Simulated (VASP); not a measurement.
### Question
What does r2SCAN meta-GGA, VASP's PBE PAW potentials (set 64) run with VASP give for CoGa (CsCl type)?

### Answer

```yaml
space_group: Pm-3m (221)
cell: a = 2.842 Å, b = 2.842 Å, c = 2.842 Å, α = 90.00°, β = 90.00°, γ = 90.00°
volume_per_atom: 11.47 Å^3/atom
band gap (over mesh and band path): none (metal, semimetal or under 0.01 eV)
band_gap_with_spin_orbit_coupling: none (metallic)
density: 9.31 g/cm³
```

The compound is CoGa in the CsCl type structure. It was relaxed first. Symmetry was kept, so distortions that lower it aren't found. The run is not spin-polarised, so no magnetic state was tried.
